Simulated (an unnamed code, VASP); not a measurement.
# AsP: VASP beside the unnamed code, part 2 of 2

One calculation is typed for both programs; each brings its own data sets. How far apart do they land? The cell is taken from a series of runs on this material, whose earlier steps may have relaxed, scaled, displaced or heated it; both programs get it as it stands.

VASP 6.6.1 and the unnamed code.

So far: The structure; VASP: G0W0 gap, HSE06.

### Step 3. The unnamed code: G0W0 gap, HSE06

Level of this step: the unnamed code beside VASP: G0W0 on Kohn-Sham DFT, plane waves, HSE06 (unnamed code).

The unnamed code runs on its default PAW (the set named soft_2) files.

The same cell, functional and mesh now go to the unnamed code, which takes its cutoff from its data sets.

The input, input.yaml:

```yaml
crystal:
  lattice:
    - [3.4392873884, 0.0, 0.0]
    - [-1.7196436942, 2.9785102493, 0.0]
    - [0.0, 0.0, 34.2]
  atoms:
    - { symbol: P, position: [0.3333333333, 0.6666666667, 0.4578310758] }
    - { symbol: As, position: [0.6666666667, 0.3333333333, 0.4192374731] }
    - { symbol: P, position: [0.0, 0.0, 0.5807625269] }
    - { symbol: As, position: [0.6666666667, 0.3333333333, 0.5422908274] }
  periodic: [true, true, false]
kpoints:
  mp_grid: { grid: [6, 6, 1] }
hamiltonian:
  xc: hse06
scf:
  occupations: { method: fixed }
gw:
  n_empty_bands: 240
  ecut_chi: 45
  qp_bands: [v2, c2]
  qp_kpoints: band_edges
  screening: { model: contour_deformation }
```

The run is started by

```bash
> dft run input.yaml --threads 4 --pin off --max-ram 17510MiB --backend cpu --events-out ev --progress --plain --runs-dir out
```

Numbers of over 12 decimals in the logs are rounded to 6 here.

Log:

```text
Engine: dft, aarch64-unknown-linux-gnu
Pseudopotentials: kind: paw
Pseudopotential: P, paw, valence charge 5, recommended cutoff 420 eV (normal), P.paw
Pseudopotential: As, paw, valence charge 15, recommended cutoff 420 eV (normal), As.paw
Functional definition: HSE06
  parameter a = 0.25
  parameter omega = 0.11/bohr
  exchange = pbe_x - a*pbe_x_sr(omega) + a*exact_x_sr(omega)
  correlation = pbe_c
davidson cushion auto → on  (no smearing: the cushion is to keep the highest requested band from converging to the state above it; pin scf.eigensolver.cushion to override)
Crystal: 4 atoms, lattice volume = 350.343 Å³
Basis set: ecut = 420 eV, 6823 PW (Γ)
Bands: 24, of which v1, the nominal top of the filled ones, is band 20 counted from 1 (19 counted from 0)
Symmetry: 6 space group operations
Space group: P3m1 (ITA 156), of the structure as read, at distance tolerance 7.0e-5 Å
k-points: 7 of 36 (time reversal used)
Non-local potential: P, projectors of the file, l = 0: 2, l = 1: 2, l = 2: 2
Non-local potential: As, projectors of the file, l = 0: 2, l = 1: 2, l = 2: 3, l = 3: 1
PAW form: soft (Blöchl's): semilocal exchange-correlation on the pseudo side does not see the compensation charge
PAW frozen core: P, regenerated for the run's functional, and the local potential with it (the file was generated under x = pbe(κ = 0.804, μ = 0.219515), c = pbe(β = 0.066725))
PAW frozen core: As, regenerated for the run's functional, and the local potential with it (the file was generated under x = pbe(κ = 0.804, μ = 0.219515), c = pbe(β = 0.066725))
PAW one-centre angular grid: P, 110 points (default); XC on 64 Gauss nodes
PAW one-centre angular grid: As, 590 points (default); XC on 64 Gauss nodes
Initial density: superposition of atomic densities (neutral atoms: chi_scale 0, normalization atom), corrected by the library's trained network
Initial wavefunctions: pseudopotential atomic-orbital guess
Functional: x = pbe(κ = 0.804, μ = 0.219515), c = pbe(β = 0.066725), warm-up for x = pbe(κ = 0.804, μ = 0.219515) + 0.25 (exact − pbe) at short range (hse, ω = 0.207870 Å⁻¹), c = pbe(β = 0.066725); HSE06 as pw.x's `hse` composes it (authors' and Libxc's form: `xc: wpbeh`)
SCF iter   1: F=—  HF=-11223.320010 eV  |F-HF|=—  |Δ(HF+E_count)|=         —  Δρ=1.38e-3  dr2=1.67e-1  ethr=1.77e-3  ⟨swp⟩=7.9  Hψ=790  notcnv=0
preconditioner: auto → none  [insulator: Δε(μ)=0.773 eV  Ē_g=8.538 eV  n_scr=20 (ndim 8)  ℏωp=8.9 eV  f_vac=0.723]
SCF iter   2: F=—  HF=-11223.588061 eV  |F-HF|=—  |Δ(HF+E_count)|=   2.68e-1  Δρ=6.79e-3  dr2=4.63e0  ethr=4.17e-4  ⟨swp⟩=6.3  Hψ=513  notcnv=0  defer=10  recentre
SCF iter   3: F=—  HF=-11223.308159 eV  |F-HF|=—  |Δ(HF+E_count)|=   2.80e-1  Δρ=8.83e-4  dr2=4.68e-2  ethr=4.17e-4  ⟨swp⟩=5.0  Hψ=467  notcnv=0
SCF iter   4: F=—  HF=-11223.304623 eV  |F-HF|=—  |Δ(HF+E_count)|=   3.54e-3  Δρ=5.37e-4  dr2=5.99e-3  ethr=1.17e-4  ⟨swp⟩=3.1  Hψ=396  notcnv=0  defer=1
SCF iter   5: F=—  HF=-11223.304367 eV  |F-HF|=—  |Δ(HF+E_count)|=   2.56e-4  Δρ=3.18e-4  dr2=7.64e-4  ethr=1.50e-5  ⟨swp⟩=3.9  Hψ=416  notcnv=0  defer=2
SCF iter   6: F=—  HF=-11223.304480 eV  |F-HF|=—  |Δ(HF+E_count)|=   1.13e-4  Δρ=1.45e-4  dr2=2.89e-4  ethr=1.91e-6  ⟨swp⟩=4.3  Hψ=446  notcnv=0  defer=1
iter 7 solved again at ethr=4.81e-8 eV; its pass at ethr=7.23e-7 eV (dr2=1.92e-5 eV) is discarded
SCF iter   7: F=-11223.304486 eV  HF=-11223.304489 eV  |F-HF|=2.16e-6  |Δ(HF+E_count)|=   8.60e-6  Δρ=5.76e-5  dr2=1.85e-5  ethr=4.81e-8  ⟨swp⟩=4.1  Hψ=844  notcnv=0  defer=1
SCF 1 stopped early in 7 iterations: F = -11223.304486 eV  dr2 = 1.85e-5
  greatest PAW one-centre occupation: 0.999 electrons in one spin orbital (limit 2), on the As atom at site 3 (counted from 0), in its partial waves of l = 2
Initial density: handed on by an earlier stage of this run
Initial wavefunctions: those handed on with the density
Functional: x = pbe(κ = 0.804, μ = 0.219515) + 0.25 (exact − pbe) at short range (hse, ω = 0.207870 Å⁻¹), c = pbe(β = 0.066725); HSE06 as pw.x's `hse` composes it (authors' and Libxc's form: `xc: wpbeh`)
Exchange kernel: α = 0.2500, screened, ω = 0.2079 Å⁻¹, Wigner–Seitz truncation, v(0) = 1045.8558 eV·Å³, q-mesh 6×6×1, nearest image of the exchange supercell L = 20.64 Å, pair-density grid 18×18×144, without the augmentation charges, whose exchange is taken in its separable form by FFT convolution over the k-point mesh (sized by the pseudopotential files, 20×20×240 at the most), smooth part of the exact exchange by density-matrix convolution
Frozen-core exchange: fock
SCF iter   1: F=—  HF=-11226.410851 eV  |F-HF|=—  |Δ(HF+E_count)|=         —  Δρ=2.67e-3  dr2=1.54e-2  ethr=4.62e-7  ⟨swp⟩=10.3  Hψ=1030  notcnv=0
preconditioner: auto → none  [insulator: Δε(μ)=1.215 eV  Ē_g=9.819 eV  n_scr=20 (ndim 8)  ℏωp=8.9 eV  f_vac=0.721]
SCF iter   2: F=—  HF=-11226.395568 eV  |F-HF|=—  |Δ(HF+E_count)|=   1.53e-2  Δρ=1.20e-3  dr2=6.91e-3  ethr=4.62e-7  ⟨swp⟩=5.9  Hψ=741  notcnv=0
[...]
SCF iter   4: F=—  HF=-11226.406230 eV  |F-HF|=—  |Δ(HF+E_count)|=   1.17e-2  Δρ=5.47e-4  dr2=9.03e-4  ethr=4.62e-7  ⟨swp⟩=5.4  Hψ=718  notcnv=0  defer=1
SCF iter   5: F=—  HF=-11226.405999 eV  |F-HF|=—  |Δ(HF+E_count)|=   2.30e-4  Δρ=2.34e-4  dr2=2.09e-4  ethr=4.62e-7  ⟨swp⟩=3.1  Hψ=490  notcnv=0
[...]
Frozen-core exchange: fock
SCF iter   1: F=—  HF=-11226.406733 eV  |F-HF|=—  |Δ(HF+E_count)|=         —  Δρ=2.42e-5  dr2=7.24e-6  ethr=1.46e-6  ⟨swp⟩=2.4  Hψ=374  notcnv=0
preconditioner: auto → none  [insulator: Δε(μ)=1.222 eV  Ē_g=9.838 eV  n_scr=20 (ndim 8)  ℏωp=8.9 eV  f_vac=0.721]
iter 2 solved again at ethr=1.00e-9 eV; its pass at ethr=1.39e-8 eV (dr2=4.01e-7 eV) is discarded
SCF iter   2: F=—  HF=-11226.406735 eV  |F-HF|=—  |Δ(HF+E_count)|=   1.65e-6  Δρ=1.03e-5  dr2=5.79e-7  ethr=1.00e-9  ⟨swp⟩=2.7  Hψ=1001  notcnv=0
SCF iter   3: F=—  HF=-11226.406736 eV  |F-HF|=—  |Δ(HF+E_count)|=   1.16e-6  Δρ=6.64e-6  dr2=1.84e-7  ethr=1.00e-9  ⟨swp⟩=4.4  Hψ=556  notcnv=0  defer=1
SCF iter   4: F=-11226.406736 eV  HF=-11226.406736 eV  |F-HF|=1.16e-8  |Δ(HF+E_count)|=   2.65e-8  Δρ=2.07e-6  dr2=2.62e-8  ethr=3.90e-10  ⟨swp⟩=3.1  Hψ=404  notcnv=0  defer=1
SCF 3 converged in 4 iterations: F = -11226.406736 eV  dr2 = 2.62e-8
hybrid outer 2: dexx = +1.636e-6 eV, tail = 9.24e-8 eV, Δε = 1.79e-3 eV (about 9.02e-5 eV left of the loop's levels)
NSCF: frozen V_eff on 7 k-points
Exchange-term sweep: 0 of 7 (spin, k) points
Exchange-term sweep: 1 of 7 (spin, k) points
Exchange-term sweep: 2 of 7 (spin, k) points
Exchange-term sweep: 3 of 7 (spin, k) points
Exchange-term sweep: 4 of 7 (spin, k) points
Exchange-term sweep: 5 of 7 (spin, k) points
Exchange-term sweep: 6 of 7 (spin, k) points
Exchange-term sweep: 7 of 7 (spin, k) points
G₀W₀ screening: q 1/7
[... further progress lines ...]
hybrid SCF converged: 2 outer / 12 inner (+7 warm-up), last move |dexx| = 1.64e-6 eV, tail = 9.24e-8 eV
Stability not checked: this state was not tested for a lower state beside it, because the functional holds exact exchange (a hybrid, or Hartree-Fock), whose exchange loop this test does not read (fock_operator; see scf.lower_state_search)
Free energy (F): -11226.406736 eV
Frozen-core exchange: fock
Harris-Foulkes:  -11226.406736 eV  (|F-HF|=1.16e-8)
Internal energy: -11226.406736 eV  (E = F + TS)
E sigma→0 (E₀):  -11226.406736 eV
Fermi energy:    -5.372762 eV
--- Per-component energies (eV) ---
  E_band       = -1134.683822
  E_kinetic    = 340.321696
  E_local      = -88701.058994  (includes V_loc(G=0)·N_el)
  E_nonlocal   = -1274.901124
  E_hartree    = 44212.055426
  E_xc         = -226.693732
  E_vxc        = -223.876397  (∫ρ·V_xc dr)
  E_exx        = -137.899503  (= α·E_x^exact, valence–valence)
  E_paw        = -4723.224460  (= ΣΔE_a)
  E_vpaw       = 576.509939  (= ΣTr[D̂ρ^β])
  E_aug_tail   = 0.000023  (compensation charges beyond the density's cutoff)
  E_ewald      = 39286.665723
  E_core_change = -1.671792  (= ΣΔE_core)
  E_smearing   = -0.000000  (= −TS)
  E_closure    = -0.000000  (closes the sum)
  Σ components = -11226.406736   (vs F -11226.406736, Δ=0.00e0)
--- Band table (eV; the first three rows and the last of 7) ---
  k-point 0: bands = [... 16 lower, -6.5228, -6.0308, -6.0308, -5.3728, -2.7634]
  k-point 1: bands = [... 16 lower, -7.3271, -7.3095, -6.8067, -5.3882, -3.0916]
  k-point 2: bands = [... 16 lower, -8.3534, -7.8446, -7.2949, -6.5347, -4.1502]
  k-point 6: bands = [... 16 lower, -9.0149, -8.7288, -8.1193, -7.8331, -3.8847]
  the weakly bound empty levels are not read free of the cell's end (exact_exchange)
  guard bands above this table: 3 of the run's 24 bands. The solve was not asked for them (output.publish_guard_bands: true or output.eigenvalues: true publishes all)
--- G₀W₀: contour deformation, 6 samples at zero and on the imaginary axis and 2 off it, 36 q-points, 240 empty bands' worth ---
  eigenvalues of the whole cell's RPA ε∞ on this k-mesh (on a slab, of 1 + 4πα/V) = 1.2116, 3.7260, 3.7260; static W/v taken at q = 0 is 0.454981
  gw.qp_kpoints: band_edges: 5 of 7 stored k-points solved, in 1 pass; an edge of the gap read off the rows below is read off those points alone
    valence top: of the k-points left out ik 4 came nearest to being solved in a further pass, in band 20 (counted from 1, as in the quasiparticle table): it holds the edge there only if its correction is more favourable than any solved in that band by at least 0.467 eV; those differ by 0.134 eV
    conduction bottom: of the k-points left out ik 5 came nearest to being solved in a further pass, in band 21 (counted from 1, as in the quasiparticle table): it holds the edge there only if its correction is more favourable than any solved in that band by at least 1.021 eV; those differ by 0.260 eV
    ik  band        ε_KS         Σx   Σc(E_QP)       V_xc       Z   E_QP_lin       E_QP  E_QP is
     0    19     -6.0308   -16.5401     1.3723   -15.3483  0.7757    -5.8508    -5.8503  root
     0    20     -5.3728   -14.3742     1.1347   -13.2177  0.7743    -5.3945    -5.3945  root
     0    21     -2.7634    -9.7972    -3.5391   -13.9698  0.7818    -2.1252    -2.1299  root
     0    22     -2.0477    -9.8171    -3.6600   -14.1300  0.7793    -1.3869    -1.3948  root
     1    19     -6.8067   -16.4033     1.5419   -15.0268  0.7698    -6.6416    -6.6412  root
     1    20     -5.3882   -15.0551     1.2212   -13.8683  0.7723    -5.3538    -5.3538  root
     1    21     -3.0916    -8.7528    -3.3576   -12.6439  0.7739    -2.5551    -2.5582  root
     1    22     -2.5202    -8.6892    -3.3810   -12.6000  0.7760    -1.9850    -1.9904  root
     2    19     -7.2949   -15.3979     1.7300   -13.7088  0.7561    -7.2540    -7.2539  root
     2    20     -6.5347   -15.3742     1.5256   -13.9077  0.7590    -6.4755    -6.4756  root
     2    21     -4.1502    -8.2902    -3.0836   -11.8241  0.7857    -3.6970    -3.6999  root
     2    22     -3.1112    -8.2872    -3.2797   -12.0385  0.7805    -2.6359    -2.6396  root
     3    19     -8.2272   -15.3725     1.9113   -13.5075  0.7454    -8.1808    -8.1809  root
     3    20     -7.4548   -15.3292     1.7734   -13.6121  0.7476    -7.3987    -7.3986  root
     3    21     -3.8456    -8.2421    -3.2527   -11.9471  0.7840    -3.3902    -3.3934  root
     3    22     -3.4088    -7.8671    -3.2986   -11.6110  0.7849    -2.9604    -2.9635  root
     6    19     -8.1193   -15.8799     2.2214   -13.7539  0.7251    -8.0246    -8.0240  root
     6    20     -7.8331   -16.1474     1.9268   -14.3330  0.7511    -7.7210    -7.7207  root
     6    21     -3.8847    -7.2544    -3.1154   -10.7435  0.7807    -3.5090    -3.5111  root
     6    22     -3.1988    -7.4623    -3.1948   -11.0586  0.7792    -2.7950    -2.7973  root
```

Run time: 4.1 min. Hardware: 4 threads of Arm Neoverse V2, shared host; peak memory 4.6 GiB.

### Step 4. Differences

Known differences besides the potentials themselves: exact exchange at q = 0 is treated differently, which shows on coarse meshes; VASP keeps PBE cores, the unnamed code makes them for the functional; fixed occupations in the unnamed code, narrow Gaussian smearing in VASP; the unnamed code cuts the interaction across the vacuum, VASP repeats the sheet without a dipole correction; the data sets hold 40 valence electrons in the unnamed code (on its default PAW (the set named soft_2) files) and 20 in VASP; the cutoff is 420 eV in the unnamed code and 300 eV in VASP; the unnamed code integrates over frequency by contour deformation, VASP on a grid of NOMEGA points; the unnamed code's G0W0 levels solve the quasiparticle equation, VASP's are linearised. Total energies have different zeros and are not compared.

The two programs side by side:

| quantity | unnamed code | VASP | difference |
| --- | --- | --- | --- |
| G0W0 gap on the mesh (eV) | 1.65 | 1.84 | -0.18 |
| Kohn-Sham gap under it (eV) | 1.22 | 1.24 | -0.01 |

Where the cell holds vacuum, a pressure given here is an average over it and none of the material.

### Step 5. Summary of results

```yaml
difference_in_g0w0_gap_on_the_mesh_g0w0_gap_hse06: -0.18 eV
```

**Reading.** The difference in G0W0 gap on the mesh is -0.18 eV (G0W0 gap, HSE06). The data sets hold unlike numbers of valence electrons (40 in the unnamed code and 20 in VASP), so part of the differences may come from the potentials. What causes the difference of the G0W0 gap, HSE06 pair stays open here. Such differences can come from data sets, numerical settings and the points named under the comparisons, not from the functional's error against experiment.

[Lines on the potential files, build, host, timing and source positions are cut from VASP's logs without a mark.]

[Logs are printed without paths, hosts, clocks, repeated set-up lines and the standing remarks that a program may print on its own settings, such as how far it seeks lower states.]

[Hosts, paths, dates, database ids (printed as entryN), source tags and the programs' standing remarks are cut or masked in the printed files.]

[VASP runs that did not converge can be left out without a line of their own.]
